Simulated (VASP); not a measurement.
# Ba3Y (Fm-3m) in VASP: notebook

Runs on Ba3Y. Level: r2SCAN. Tasks: single point, relaxation of cell and atoms.

Program: VASP 6.6.1. These are calculated values, not measurements. Logs are shortened: lines on timing, memory, paths and dates and some standing lists are left out, and cuts for length are marked.

**1. The cell of the first run**

It takes space group Fm-3m (No. 225, cubic). The conventional cell has a = 9.443 Å, b = 9.443 Å, c = 9.443 Å, α = 90.00°, β = 90.00°, γ = 90.00°. Y (site symmetry m-3m) has 14 Ba at 4.09 to 4.72 Å within 5.4 Å. Within 5.4 Å of Ba (site symmetry m-3m) lie 8 Ba at 4.09 Å and 6 Y at 4.72 Å. Within 5.4 Å of Ba (site symmetry -43m) lie 4 Y at 4.09 Å and 10 Ba at 4.09 to 4.72 Å.

**2. Single point, r2SCAN**

Input file POSCAR:

```
Ba3Y
1.0
    0.0000000000      4.7215410710      4.7215410710
    4.7215410710      0.0000000000      4.7215410710
    4.7215410710      4.7215410710      0.0000000000
Y Ba
1 3
Direct
    0.0000000000      0.0000000000      0.0000000000
    0.5000000000      0.5000000000      0.5000000000
    0.2500000000      0.2500000000      0.2500000000
    0.7500000000      0.7500000000      0.7500000000
```

Input file INCAR.step1:

```
SYSTEM = Ba3Y
ALGO = Normal ; EDIFF = 1E-5
ENCUT = 550 ; GGA = PE
GGA_COMPAT = .False. ; ISMEAR = -1
LASPH = .True. ; LCHARG = .False.
LREAL = .False. ; LWAVE = .True.
NBANDS = 28 ; NELM = 120
PREC = Accurate ; SIGMA = 0.05
```

Input file INCAR.step2:

```
SYSTEM = Ba3Y
ALGO = Normal ; EDIFF = 1E-6
ENCUT = 550 ; GGA_COMPAT = .False.
ISIF = 2 ; ISMEAR = -1
ISTART = 1 ; LASPH = .True.
LCHARG = .False. ; LMIXTAU = .True.
LREAL = .False. ; LWAVE = .False.
METAGGA = R2SCAN ; NBANDS = 28
NELM = 120 ; PREC = Accurate
SIGMA = 0.05
```

Input file KPOINTS:

```
k-points
0
Gamma
  4 4 4
  0 0 0
```

Potentials or basis: VASP PAW PBE potentials, release 64 (Y_sv, Ba_sv).

On the command line:

```
$ cat potpaw_PBE.64/Y_sv/POTCAR potpaw_PBE.64/Ba_sv/POTCAR > POTCAR
$ cp INCAR.step1 INCAR
$ mpirun -np 1 vasp_std > vasp.out
$ cp INCAR.step2 INCAR
$ mpirun -np 1 vasp_std > vasp.out
```

OUTCAR:

```text
SYSTEM = Ba3Y
   EDIFF = 1E-6
   ENCUT = 550
   ISIF = 2
   ISMEAR = -1
   ISTART = 1
   LASPH = .True.
   LREAL = .False.
   METAGGA = R2SCAN
   NELM = 120
   PREC = Accurate

 ion  position               nearest neighbor table
   1  0.000  0.000  0.000-   4 4.09   4 4.09   4 4.09   3 4.09   3 4.09   3 4.09   4 4.09   3 4.09

   2  0.500  0.500  0.500-   3 4.09   3 4.09   3 4.09   4 4.09   4 4.09   4 4.09   4 4.09   3 4.09

   3  0.250  0.250  0.250-   1 4.09   1 4.09   1 4.09   2 4.09   2 4.09   2 4.09   2 4.09   1 4.09
                             4 4.72   4 4.72   4 4.72   4 4.72   4 4.72   4 4.72
   4  0.750  0.750  0.750-   2 4.09   2 4.09   2 4.09   1 4.09   1 4.09   1 4.09   2 4.09   1 4.09
                             3 4.72   3 4.72   3 4.72   3 4.72   3 4.72   3 4.72

  LATTYP: Found a face centered cubic cell.
 ALAT       =     9.4430821420

  Lattice vectors:

 A1 = (   0.0000000000,   4.7215410710,   4.7215410710)
 A2 = (   4.7215410710,   0.0000000000,   4.7215410710)
 A3 = (   4.7215410710,   4.7215410710,   0.0000000000)

Analysis of symmetry for initial positions (statically):
=====================================================================
 Subroutine PRICEL returns:
 Original cell was already a primitive cell.

 Routine SETGRP: Setting up the symmetry group for a
 face centered cubic supercell.

 Subroutine GETGRP returns: Found 48 space group operations
 (whereof 48 operations were pure point group operations)
 out of a pool of 48 trial point group operations.

The static configuration has the point symmetry O_h .

Analysis of symmetry for dynamics (positions and initial velocities):
=====================================================================
 Subroutine PRICEL returns:
 Original cell was already a primitive cell.

 Routine SETGRP: Setting up the symmetry group for a
 face centered cubic supercell.

 Subroutine GETGRP returns: Found 48 space group operations
 (whereof 48 operations were pure point group operations)
 out of a pool of 48 trial point group operations.

The dynamic configuration has the point symmetry O_h .

 Subroutine INISYM returns: Found 48 space group operations
 (whereof 48 operations are pure point group operations),
 and found     1 'primitive' translations

----------------------------------------------------------------------------------------

                                     Primitive cell

  volume of cell :     210.5142

  direct lattice vectors                    reciprocal lattice vectors
     0.000000000  4.721541071  4.721541071    -0.105897628  0.105897628  0.105897628
     4.721541071  0.000000000  4.721541071     0.105897628 -0.105897628  0.105897628
     4.721541071  4.721541071  0.000000000     0.105897628  0.105897628 -0.105897628

  length of vectors
     6.677267418  6.677267418  6.677267418     0.183420072  0.183420072  0.183420072

  position of ions in fractional coordinates (direct lattice)
     0.000000000  0.000000000  0.000000000
     0.500000000  0.500000000  0.500000000
     0.250000000  0.250000000  0.250000000
     0.750000000  0.750000000  0.750000000

  ion indices of the primitive-cell ions
   primitive index   ion index
                 1           1
                 2           2
                 3           3
                 4           4

----------------------------------------------------------------------------------------

 KPOINTS: k-points

Automatic generation of k-mesh.
 Grid dimensions read from file:
 generate k-points for:    4    4    4

 Generating k-lattice:

  Cartesian coordinates                     Fractional coordinates (reciprocal lattice)
    -0.026474407  0.026474407  0.026474407     0.250000000  0.000000000  0.000000000
     0.026474407 -0.026474407  0.026474407     0.000000000  0.250000000  0.000000000
     0.026474407  0.026474407 -0.026474407     0.000000000  0.000000000  0.250000000

  Length of vectors
     0.045855018  0.045855018  0.045855018

  Shift w.r.t. Gamma in fractional coordinates (k-lattice)
     0.000000000  0.000000000  0.000000000

 Subroutine IBZKPT returns following result:
 ===========================================

 Found      8 irreducible k-points:

 Following reciprocal coordinates:
            Coordinates               Weight
  0.000000  0.000000  0.000000      1.000000
  0.250000  0.000000  0.000000      8.000000
  0.500000  0.000000  0.000000      4.000000
  0.250000  0.250000  0.000000      6.000000
  0.500000  0.250000  0.000000     24.000000
 -0.250000  0.250000  0.000000     12.000000
  0.500000  0.500000  0.000000      3.000000
 -0.250000  0.500000  0.250000      6.000000
   k-points           NKPTS =      8   k-points in BZ     NKDIM =      8   number of bands    NBANDS=     28
   number of dos      NEDOS =    301   number of ions     NIONS =      4
   total plane-waves  NPLWV = 157464
   dimension x,y,z NGX =    54 NGY =   54 NGZ =   54
   dimension x,y,z NGXF=   108 NGYF=  108 NGZF=  108
   ions per type =               1   3
   NGX,Y,Z   is equivalent  to a cutoff of  13.44, 13.44, 13.44 a.u.
   NGXF,Y,Z  is equivalent  to a cutoff of  26.89, 26.89, 26.89 a.u.
 SYSTEM =  Ba3Y
   PREC   = accura    normal or accurate (medium, high low for compatibility)
   ISTART =      1    job   : 0-new  1-cont  2-samecut
   ICHARG =      0    charge: 1-file 2-atom 10-const
   ISPIN  =      1    spin polarized calculation?
   LNONCOLLINEAR =      F non collinear calculations
   LSORBIT =      F    spin-orbit coupling
   LASPH  =      T    aspherical Exc in radial PAW
   ENCUT  =  550.0 eV  40.42 Ry    6.36 a.u.  12.77 12.77 12.77*2*pi/ulx,y,z
   NELM   =    120;   NELMIN=  2; NELMDL=  0     # of ELM steps
   EDIFF  = 0.1E-05   stopping-criterion for ELM
   LREAL  =      F    real-space projection
   EDIFFG = 0.1E-04   stopping-criterion for IOM
   NSW    =      0    number of steps for IOM
   IBRION =     -1    ionic relax: 0-MD 1-quasi-New 2-CG
   NFREE  =      0    steps in history (QN), initial steepest desc. (CG)
   ISIF   =      2    stress and relaxation
   ISYM   =      2    0-nonsym 1-usesym 2-fastsym
   POTIM  = 0.5000    time-step for ionic-motion
   TEBEG  =    0.0;   TEEND  =   0.0 temperature during run
   PSTRESS=    0.0 pullay stress
   NELECT =      41.0000    total number of electrons
   NUPDOWN=      -1.0000    fix difference up-down
   EMIN   =  10.00;   EMAX   =-10.00  energy-range for DOS
   EFERMI =   0.00;   METHOD = LEGACY
   ISMEAR =    -1;   SIGMA  =   0.05  broadening in eV -4-tet -1-fermi 0-gaus
   EFERMI_NEDOS =   21; number of points for ismear=-14 and -15
   IALGO  =     38    algorithm
   IMIX   =      4    mixing-type and parameters
     AMIX     =   0.40;   BMIX     =  1.00
     AMIX_MAG =   1.60;   BMIX_MAG =  1.00
  volume/ion in A,a.u.               =      52.63       355.15
  Fermi-wavevector in a.u.,A,eV,Ry     =   0.948948  1.793251 12.252074  0.900502
  Thomas-Fermi vector in A             =   2.077184
   LORBIT       =      0    0 simple, 1 ext, 2 COOP (PROOUT), +10 PAW based schemes
   METAGGA = R2SCAN    functional components
   LHFCALC =     F    Hartree Fock is set to
   AEXX    =    0.0000 exact exchange contribution
   IVDW    =     0    specifies the selected vdW correction
   LEPSILON=     F    determine dielectric tensor
   LRPA    =     F    only Hartree local field effects (RPA)
 non-spin polarized calculation
  energy-cutoff  :      550.00
  volume of cell :      210.51
 maximum number of plane-waves:      6218
 NGX is ok and might be reduce to    54
   NGX = 25   NGY = 25   NGZ = 25

 number of electron      40.9999999 magnetization

 Free energy of the ion-electron system (eV)
  ---------------------------------------------------
  ext. energy  EPLUGINS =         0.00000000
  ---------------------------------------------------
  free energy    TOTEN  =       -98.70860956 eV

  energy without entropy =      -98.66884340  energy(sigma->0) =      -98.68872648

 E-fermi :   2.0932     XC(G=0):  -8.4117

 val. band max:        2.0633146874   @ k =   0.5000   0.2500   0.0000
 cond. band min:       2.2525550393   @ k =   0.2500   0.0000   0.0000
 fundamental gap:      0.1892403519
 Fermi energy:         2.0932385537

 k-point     1 :       0.0000    0.0000    0.0000
  band No.  band energies     occupation
      1     -43.5040      2.00000
      2     -27.5323      2.00000
      3     -27.3585      2.00000
      4     -27.3581      2.00000
      5     -22.7647      2.00000
      6     -22.7647      2.00000
[... 20 lines left out ...]
     27       4.1742      0.00000
     28       4.1742      0.00000

 k-point     2 :       0.2500    0.0000    0.0000
  band No.  band energies     occupation
      1     -43.5040      2.00000
      2     -27.5243      2.00000
      3     -27.3639      2.00000
      4     -27.3611      2.00000
      5     -22.7647      2.00000
      6     -22.7647      2.00000
[... 20 lines left out ...]
     27       3.7952      0.00000
     28       4.3938      0.00000

 k-point     3 :       0.5000    0.0000    0.0000
  band No.  band energies     occupation
      1     -43.5040      2.00000
      2     -27.5155      2.00000
      3     -27.3701      2.00000
      4     -27.3641      2.00000
      5     -22.7648      2.00000
      6     -22.7648      2.00000
[... 20 lines left out ...]
     27       3.1898      0.00000
     28       3.1898      0.00000

 k-point     4 :       0.2500    0.2500    0.0000
  band No.  band energies     occupation
      1     -43.5040      2.00000
      2     -27.5215      2.00000
      3     -27.3658      2.00000
      4     -27.3621      2.00000
      5     -22.7648      2.00000
      6     -22.7648      2.00000
[... 20 lines left out ...]
     27       4.0659      0.00000
     28       4.2927      0.00000

 k-point     5 :       0.5000    0.2500    0.0000
  band No.  band energies     occupation
      1     -43.5040      2.00000
      2     -27.5126      2.00000
      3     -27.3707      2.00000
      4     -27.3665      2.00000
      5     -22.7648      2.00000
      6     -22.7647      2.00000
[... 20 lines left out ...]
     27       3.6029      0.00000
     28       3.7517      0.00000

 k-point     6 :      -0.2500    0.2500    0.0000
  band No.  band energies     occupation
      1     -43.5040      2.00000
      2     -27.5156      2.00000
      3     -27.3679      2.00000
      4     -27.3661      2.00000
      5     -22.7648      2.00000
      6     -22.7646      2.00000
[... 20 lines left out ...]
     27       3.4398      0.00000
     28       4.1471      0.00000

 k-point     7 :       0.5000    0.5000    0.0000
  band No.  band energies     occupation
      1     -43.5040      2.00000
      2     -27.5096      2.00000
      3     -27.3743      2.00000
      4     -27.3660      2.00000
      5     -22.7649      2.00000
      6     -22.7649      2.00000
[... 20 lines left out ...]
     27       4.0568      0.00000
     28       4.0568      0.00000

 k-point     8 :      -0.2500    0.5000    0.2500
  band No.  band energies     occupation
      1     -43.5040      2.00000
      2     -27.5096      2.00000
      3     -27.3702      2.00000
      4     -27.3702      2.00000
      5     -22.7649      2.00000
      6     -22.7644      2.00000
[... 20 lines left out ...]
     27       3.3872      0.00000
     28       3.5969      0.00000

------------------------ aborting loop because EDIFF is reached ----------------------------------------

  FORCE on cell =-STRESS in cart. coord.  units (eV):
  Direction    XX          YY          ZZ          XY          YZ          ZX
  --------------------------------------------------------------------------------------
  -------------------------------------------------------------------------------------
  Total        0.1601411      0.1601411      0.1601411      0.0000000     -0.0000000      0.0000000
  in kB        1.2187989      1.2187989      1.2187989      0.0000000     -0.0000000      0.0000000
  external PRESSURE =       1.2187989 kB  Pullay stress =       0.0000000 kB

 VOLUME and BASIS-vectors are now :
 -----------------------------------------------------------------------------
  energy-cutoff  :      550.00
  volume of cell :      210.51
      direct lattice vectors                 reciprocal lattice vectors
     0.000000000  4.721541071  4.721541071    -0.105897628  0.105897628  0.105897628
     4.721541071  0.000000000  4.721541071     0.105897628 -0.105897628  0.105897628
     4.721541071  4.721541071  0.000000000     0.105897628  0.105897628 -0.105897628

 POSITION                                       TOTAL-FORCE (eV/Angst)
 -----------------------------------------------------------------------------------
      0.00000      0.00000      0.00000         0.000000      0.000000      0.000000
      4.72154      4.72154      4.72154         0.000000      0.000000      0.000000
      2.36077      2.36077      2.36077        -0.000000     -0.000000     -0.000000
      7.08231      7.08231      7.08231        -0.000000      0.000000      0.000000
 -----------------------------------------------------------------------------------
    total drift:                                0.000000      0.000000     -0.000000

  FREE ENERGIE OF THE ION-ELECTRON SYSTEM (eV)
  ---------------------------------------------------
  free  energy   TOTEN  =       -98.7086095647 eV

  energy  without entropy=      -98.6688433985  energy(sigma->0) =      -98.68872648
```

It took 4.2 min on 1 thread of Intel Xeon 6975P-C (Granite Rapids), shared host; peak memory 0.46 GiB.

Results:

```
Free energy            : -98.7086 eV
Pressure               : 0.1 GPa
Band gap on the k mesh : zero (an odd number of electrons rules out a gap without spin polarisation)
```

Caveat: the PAW data sets were made with another functional, which shifts forces and pressure a little; spin-orbit coupling is left out, which moves the levels of the heavy elements.

[end of part 1 of 2]
